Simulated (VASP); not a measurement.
A cell of Ni$_{3}$Si (L1_2) near equilibrium:

```
CELL_PARAMETERS angstrom
      3.50357     0.00000     0.00000
      0.00000     3.50357     0.00000
      0.00000     0.00000     3.50357
ATOMIC_POSITIONS crystal
  Si 0.00000 0.00000 0.00000
  Ni 0.00000 0.50000 0.50000
  Ni 0.50000 0.00000 0.50000
  Ni 0.50000 0.50000 0.00000
```

All values below come from PBE GGA, VASP's PBE PAW potentials (set 64) (plane waves; VASP).

| run | ΔE (meV/atom) | σxx | σyy | σzz | largest shear component, with its sign (GPa) | largest force (eV/Å) |
|---|---|---|---|---|---|---|
| as it is | 0.0 | 0.47 | 0.47 | 0.47 | 0.00 | 0.000 |
| after one change | 1.0 | 0.57 | 0.57 | 0.57 | 0.00 | 0.314 |
Stress is in GPa, positive when the cell is compressed.

**Question.** What was changed between the two runs?
(A) uniaxial strain of +1.0 % along x
(B) atom 1 (Si) moved by 0.200 Å along x
(C) biaxial strain of -4.0 % in the xz plane
(D) atom 3 (Ni) moved by -0.025 Å along y

**Answer.** D, atom 3 (Ni) moved by -0.025 Å along y

The compound is Ni3Si in the L1_2 structure. The run is not spin-polarised, so no magnetic state was tried.
